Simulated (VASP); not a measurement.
Level of theory: PBEsol GGA, VASP's PBE PAW potentials (set 64) (plane waves; VASP).

VASP ran on this input.

INCAR:
```
ALGO  =  Normal
EDIFF  =  1E-8
ENCUT  =  400
GGA  =  PS
IBRION  =  8
ISMEAR  =  0
LASPH  =  .True.
LCHARG  =  .False.
LEPSILON  =  .True.
LMAXMIX  =  4
LREAL  =  .False.
LWAVE  =  .False.
NELM  =  100
NSW  =  1
PREC  =  Accurate
SIGMA  =  0.01
SYSTEM  =  GaSe
```

POSCAR:
```
GaSe
1
    3.7479745849     0.0000002189    -0.0000000000
   -1.8739865877     3.2458410172    -0.0000000000
    0.0000000000    -0.0000000000    19.4619296711
Ga Se
2 2
Direct
  0.6666670000   0.3333330000   0.4376060756
  0.6666670000   0.3333330000   0.5623939244
  0.3333330000   0.6666670000   0.3774652805
  0.3333330000   0.6666670000   0.6225347195
```

**KPOINTS**
```
kpoints
0
G
 7 7 1
0 0 0
```

POTCAR, in this order: Ga_d Se (PBE.64 set). Program: vasp_std.

What VASP printed:

OSZICAR:
```
...
RMM:   8    -0.365092549381E+00    0.16617E-02   -0.12590E-03   720   0.127E-01    0.466E-02
RMM:   9    -0.365174959737E+00   -0.82410E-04   -0.15078E-03   600   0.107E-01    0.174E-02
RMM:  10    -0.365447581401E+00   -0.27262E-03   -0.12785E-03   615   0.615E-02    0.136E-02
RMM:  11    -0.365701445264E+00   -0.25386E-03   -0.17803E-03   611   0.417E-02    0.866E-03
RMM:  12    -0.365740074103E+00   -0.38629E-04   -0.82571E-04   662   0.260E-02    0.522E-03
RMM:  13    -0.365746412543E+00   -0.63384E-05   -0.22858E-04   635   0.219E-02    0.457E-03
RMM:  14    -0.365797538482E+00   -0.51126E-04   -0.62417E-04   607   0.879E-03    0.164E-03
RMM:  15    -0.365757602885E+00    0.39936E-04   -0.92845E-05   706   0.467E-03    0.557E-04
RMM:  16    -0.365766753750E+00   -0.91509E-05   -0.14111E-04   688   0.211E-03    0.507E-04
RMM:  17    -0.365749809506E+00    0.16944E-04    0.55493E-06   720   0.707E-04    0.163E-04
RMM:  18    -0.365750533351E+00   -0.72385E-06   -0.19558E-06   687   0.253E-04    0.217E-05
RMM:  19    -0.365748912728E+00    0.16206E-05    0.97171E-06   567   0.171E-04    0.601E-05
RMM:  20    -0.365750283997E+00   -0.13713E-05   -0.44223E-06   350   0.852E-05    0.116E-05
RMM:  21    -0.365750047596E+00    0.23640E-06   -0.22252E-06   310   0.782E-05    0.194E-06
 Linear response DOF=           4
 Linear response progress:
  Degree of freedom:   1/  4
       N       E                     dE             d eps       ncg     rms          rms(c)
RMM:   1    -0.162491615218E+00   -0.16249E+00    0.10902E-01  1618   0.782E+00
RMM:   2    -0.162582180543E+00   -0.90565E-04   -0.37772E-02  2056   0.140E+00    0.412E-02
RMM:   3    -0.162387854049E+00    0.19433E-03   -0.48047E-03  2268   0.439E-01    0.347E-02
RMM:   4    -0.162359354466E+00    0.28500E-04   -0.71465E-04  2288   0.155E-01    0.211E-02
RMM:   5    -0.162312331574E+00    0.47023E-04   -0.10972E-04  2304   0.580E-02    0.226E-03
RMM:   6    -0.162306390553E+00    0.59410E-05   -0.18633E-05  2339   0.233E-02    0.758E-04
RMM:   7    -0.162309435337E+00   -0.30448E-05   -0.56901E-06  2329   0.101E-02    0.281E-04
RMM:   8    -0.162310354165E+00   -0.91883E-06   -0.16706E-06  2376   0.473E-03    0.152E-04
RMM:   9    -0.162311623325E+00   -0.12692E-05   -0.34244E-07  2379   0.230E-03    0.282E-05
RMM:  10    -0.162311796228E+00   -0.17290E-06   -0.30563E-07  2508   0.118E-03    0.226E-05
RMM:  11    -0.162311981565E+00   -0.18534E-06   -0.11731E-07  2671   0.629E-04    0.111E-05
RMM:  12    -0.162312077377E+00   -0.95812E-07    0.27460E-08  2840   0.367E-04    0.564E-06
RMM:  13    -0.162312129189E+00   -0.51813E-07   -0.33247E-08  2839   0.241E-04    0.216E-06
RMM:  14    -0.162312159536E+00   -0.30347E-07   -0.11880E-09  2849   0.168E-04    0.932E-07
RMM:  15    -0.162312157570E+00    0.19664E-08   -0.17223E-09  2888   0.131E-04    0.163E-06
 Linear response progress:
  Degree of freedom:   2/  4
       N       E                     dE             d eps       ncg     rms          rms(c)
RMM:   1    -0.182069285751E+00   -0.18207E+00    0.71718E-03   508   0.800E+00
RMM:   2    -0.176018750142E+00    0.60505E-02   -0.25275E-02   611   0.167E+00    0.743E-02
RMM:   3    -0.177241794101E+00   -0.12230E-02   -0.53701E-03   707   0.513E-01    0.434E-02
RMM:   4    -0.177029427871E+00    0.21237E-03   -0.77626E-04   666   0.191E-01    0.233E-02
RMM:   5    -0.176902419880E+00    0.12701E-03   -0.21299E-04   703   0.889E-02    0.655E-03
RMM:   6    -0.176894427737E+00    0.79921E-05   -0.47250E-05   690   0.346E-02    0.377E-03
RMM:   7    -0.176898493374E+00   -0.40656E-05   -0.13882E-05   746   0.145E-02    0.140E-03
RMM:   8    -0.176903546530E+00   -0.50532E-05   -0.44936E-06   734   0.605E-03    0.450E-04
RMM:   9    -0.176903832486E+00   -0.28596E-06   -0.22055E-07   705   0.298E-03    0.187E-04
RMM:  10    -0.176903845809E+00   -0.13323E-07   -0.52295E-07   731   0.146E-03    0.128E-04
RMM:  11    -0.176903611989E+00    0.23382E-06   -0.19927E-07   677   0.703E-04    0.612E-05
RMM:  12    -0.176903757597E+00   -0.14561E-06    0.13671E-07   701   0.536E-04    0.542E-05
RMM:  13    -0.176903979712E+00   -0.22212E-06   -0.13837E-07   680   0.243E-04    0.261E-05
RMM:  14    -0.176904049036E+00   -0.69324E-07    0.34166E-08   705   0.161E-04    0.137E-05
RMM:  15    -0.176904050971E+00   -0.19350E-08    0.19416E-08   663   0.107E-04    0.952E-06
 Linear response progress:
  Degree of freedom:   3/  4
       N       E                     dE             d eps       ncg     rms          rms(c)
RMM:   1    -0.795911434981E-01   -0.79591E-01    0.70310E-02  2402   0.165E+00
RMM:   2    -0.775880404908E-01    0.20031E-02   -0.61980E-03  2053   0.634E-01    0.109E-01
RMM:   3    -0.782705988335E-01   -0.68256E-03   -0.12871E-03  2318   0.183E-01    0.441E-02
RMM:   4    -0.784809968918E-01   -0.21040E-03   -0.69989E-05  2286   0.536E-02    0.173E-02
RMM:   5    -0.786043738796E-01   -0.12338E-03   -0.14648E-05  2306   0.254E-02    0.596E-03
RMM:   6    -0.785727630073E-01    0.31611E-04    0.19371E-06  2156   0.757E-03    0.144E-03
RMM:   7    -0.785800673454E-01   -0.73043E-05    0.48787E-07  2288   0.254E-03    0.839E-04
RMM:   8    -0.785827400607E-01   -0.26727E-05    0.20338E-07  2123   0.951E-04    0.141E-04
RMM:   9    -0.785820642365E-01    0.67582E-06    0.99215E-08  2367   0.331E-04    0.289E-05
RMM:  10    -0.785818707629E-01    0.19347E-06    0.80290E-08  2349   0.123E-04    0.269E-05
RMM:  11    -0.785820151514E-01   -0.14439E-06    0.35098E-08  2484   0.717E-05    0.359E-06
RMM:  12    -0.785820260543E-01   -0.10903E-07    0.57979E-08  2743   0.535E-05    0.294E-06
RMM:  13    -0.785820373457E-01   -0.11291E-07    0.65173E-08  2905   0.496E-05    0.749E-07
RMM:  14    -0.785820338819E-01    0.34638E-08    0.56543E-08  2948   0.474E-05    0.117E-06
 Linear response progress:
  Degree of freedom:   4/  4
       N       E                     dE             d eps       ncg     rms          rms(c)
RMM:   1    -0.116656487189E+00   -0.11666E+00    0.66641E-02   945   0.164E+00
RMM:   2    -0.113040532606E+00    0.36160E-02   -0.48952E-03   603   0.622E-01    0.959E-02
RMM:   3    -0.113051831954E+00   -0.11299E-04   -0.11036E-03   672   0.238E-01    0.374E-02
RMM:   4    -0.113000128051E+00    0.51704E-04   -0.10167E-04   689   0.786E-02    0.184E-02
RMM:   5    -0.112956611222E+00    0.43517E-04    0.11610E-04   686   0.467E-02    0.866E-03
RMM:   6    -0.112960800814E+00   -0.41896E-05    0.60351E-05   711   0.153E-02    0.671E-03
RMM:   7    -0.112948200233E+00    0.12601E-04    0.43939E-05   680   0.750E-03    0.702E-04
RMM:   8    -0.112953349010E+00   -0.51488E-05    0.18803E-05   727   0.222E-03    0.447E-04
RMM:   9    -0.112957367590E+00   -0.40186E-05   -0.10131E-06   691   0.853E-04    0.169E-04
RMM:  10    -0.112958397457E+00   -0.10299E-05    0.11732E-06   673   0.698E-04    0.213E-04
RMM:  11    -0.112960094907E+00   -0.16975E-05   -0.28852E-07   715   0.537E-04    0.125E-04
RMM:  12    -0.112960567702E+00   -0.47279E-06   -0.21127E-07   710   0.367E-04    0.452E-05
RMM:  13    -0.112960781962E+00   -0.21426E-06   -0.15664E-07   691   0.178E-04    0.284E-05
RMM:  14    -0.112960833732E+00   -0.51771E-07   -0.71480E-09   714   0.118E-04    0.208E-05
RMM:  15    -0.112960776244E+00    0.57488E-07   -0.26980E-08   738   0.794E-05    0.177E-05
RMM:  16    -0.112960746643E+00    0.29601E-07   -0.80086E-09   721   0.624E-05    0.849E-06
RMM:  17    -0.112960759564E+00   -0.12921E-07   -0.18215E-08   711   0.447E-05    0.344E-06
RMM:  18    -0.112960767649E+00   -0.80851E-08    0.14204E-09   707   0.391E-05    0.150E-06
 Linear response finished
```

### OUTCAR
```
------------------------ aborting loop because EDIFF is reached ----------------------------------------

 HEAD OF MICROSCOPIC STATIC DIELECTRIC TENSOR (INDEPENDENT PARTICLE, excluding Hartree and local field effects)
 ------------------------------------------------------
           4.477122     0.000001     0.000000
           0.000001     4.477121     0.000000
           0.000000     0.000000     3.681507
 ------------------------------------------------------

 MACROSCOPIC STATIC DIELECTRIC TENSOR (including local field effects in DFT)
 ------------------------------------------------------
           4.209759     0.000001     0.000000
           0.000001     4.209759     0.000000
           0.000000     0.000000     1.530346
 ------------------------------------------------------

 PIEZOELECTRIC TENSOR (including local field effects)  for field in x, y, z        (e  Angst)
          XX          YY          ZZ          XY          YZ          ZX
  --------------------------------------------------------------------------------
  x    -0.00000     0.00000     0.00000    -3.93153     0.00000     0.00000
  y    -3.93153     3.93153    -0.00000     0.00000     0.00000     0.00000
  z     0.00000     0.00000     0.00000     0.00000    -0.00000    -0.00000

 PIEZOELECTRIC TENSOR (including local field effects)  for field in x, y, z        (C/m^2)
          XX          YY          ZZ          XY          YZ          ZX
  --------------------------------------------------------------------------------
  x    -0.00000     0.00000     0.00000    -0.26605     0.00000     0.00000
  y    -0.26605     0.26605    -0.00000     0.00000     0.00000     0.00000
  z     0.00000     0.00000     0.00000     0.00000    -0.00000    -0.00000

 BORN EFFECTIVE CHARGES (including local field effects) (in |e|, cummulative output)
 ---------------------------------------------------------------------------------
 ion    1
    1     2.27194     0.00000    -0.00000
    2     0.00000     2.27194     0.00000
    3    -0.00000     0.00000     0.22986
 ion    2
    1     2.27194     0.00000     0.00000
    2     0.00000     2.27194    -0.00000
    3     0.00000    -0.00000     0.22986
 ion    3
    1    -2.27194    -0.00000    -0.00000
    2    -0.00000    -2.27194     0.00000
    3     0.00000     0.00000    -0.22986
 ion    4
    1    -2.27194    -0.00000     0.00000
    2    -0.00000    -2.27194    -0.00000
    3    -0.00000    -0.00000    -0.22986

   1 f  =    9.181400 THz    57.688441 2PiTHz  306.258555 cm-1    37.971204 meV
             X         Y         Z           dx          dy          dz
      1.873989  1.081946  8.516659     0.000000   -0.000000   -0.650890
      1.873989  1.081946 10.945271     0.000000   -0.000000    0.650890
     -0.000001  2.163895  7.346203    -0.000000    0.000000    0.276301
     -0.000001  2.163895 12.115727    -0.000000    0.000000   -0.276301

   2 f  =    7.291597 THz    45.814453 2PiTHz  243.221484 cm-1    30.155607 meV
             X         Y         Z           dx          dy          dz
      1.873989  1.081946  8.516659     0.000000    0.000000   -0.515891
      1.873989  1.081946 10.945271     0.000000    0.000000   -0.515891
     -0.000001  2.163895  7.346203    -0.000000   -0.000000    0.483587
     -0.000001  2.163895 12.115727    -0.000000   -0.000000    0.483587

   3 f  =    6.318832 THz    39.702390 2PiTHz  210.773534 cm-1    26.132576 meV
             X         Y         Z           dx          dy          dz
      1.873989  1.081946  8.516659    -0.381086   -0.349836   -0.000000
      1.873989  1.081946 10.945271    -0.381086   -0.349836   -0.000000
     -0.000001  2.163895  7.346203     0.355122    0.326001    0.000000
     -0.000001  2.163895 12.115727     0.355122    0.326001    0.000000

   4 f  =    6.318830 THz    39.702379 2PiTHz  210.773475 cm-1    26.132569 meV
             X         Y         Z           dx          dy          dz
      1.873989  1.081946  8.516659     0.349836   -0.381086    0.000000
      1.873989  1.081946 10.945271     0.349836   -0.381086   -0.000000
     -0.000001  2.163895  7.346203    -0.326001    0.355122   -0.000000
     -0.000001  2.163895 12.115727    -0.326001    0.355122    0.000000

   5 f  =    6.151622 THz    38.651781 2PiTHz  205.196022 cm-1    25.441053 meV
             X         Y         Z           dx          dy          dz
      1.873989  1.081946  8.516659    -0.382267   -0.350921    0.000000
      1.873989  1.081946 10.945271     0.382267    0.350921    0.000000
     -0.000001  2.163895  7.346203     0.353850    0.324833   -0.000000
     -0.000001  2.163895 12.115727    -0.353850   -0.324833   -0.000000

   6 f  =    6.151620 THz    38.651770 2PiTHz  205.195966 cm-1    25.441046 meV
             X         Y         Z           dx          dy          dz
      1.873989  1.081946  8.516659     0.350921   -0.382267   -0.000000
      1.873989  1.081946 10.945271    -0.350921    0.382267    0.000000
     -0.000001  2.163895  7.346203    -0.324833    0.353850    0.000000
     -0.000001  2.163895 12.115727     0.324833   -0.353850   -0.000000

   7 f  =    3.799647 THz    23.873885 2PiTHz  126.742574 cm-1    15.714069 meV
             X         Y         Z           dx          dy          dz
      1.873989  1.081946  8.516659    -0.000000    0.000000    0.276301
      1.873989  1.081946 10.945271     0.000000   -0.000000   -0.276301
     -0.000001  2.163895  7.346203    -0.000000    0.000000    0.650890
     -0.000001  2.163895 12.115727     0.000000   -0.000000   -0.650890

   8 f  =    1.732338 THz    10.884601 2PiTHz   57.784579 cm-1     7.164372 meV
             X         Y         Z           dx          dy          dz
      1.873989  1.081946  8.516659     0.353850    0.324833   -0.000000
      1.873989  1.081946 10.945271    -0.353850   -0.324833   -0.000000
     -0.000001  2.163895  7.346203     0.382267    0.350921   -0.000000
     -0.000001  2.163895 12.115727    -0.382267   -0.350921   -0.000000

   9 f  =    1.732338 THz    10.884598 2PiTHz   57.784563 cm-1     7.164370 meV
             X         Y         Z           dx          dy          dz
      1.873989  1.081946  8.516659     0.324833   -0.353850   -0.000000
      1.873989  1.081946 10.945271    -0.324833    0.353850   -0.000000
     -0.000001  2.163895  7.346203     0.350921   -0.382267    0.000000
...
```
(Selected blocks of OUTCAR.)

The cell holds a wide vacuum, so values per volume refer to the whole cell. The dielectric response may not be converged in the k-mesh; for small gaps it tends to come out too large.

The cell is a sheet with vacuum, built from a generated structure.
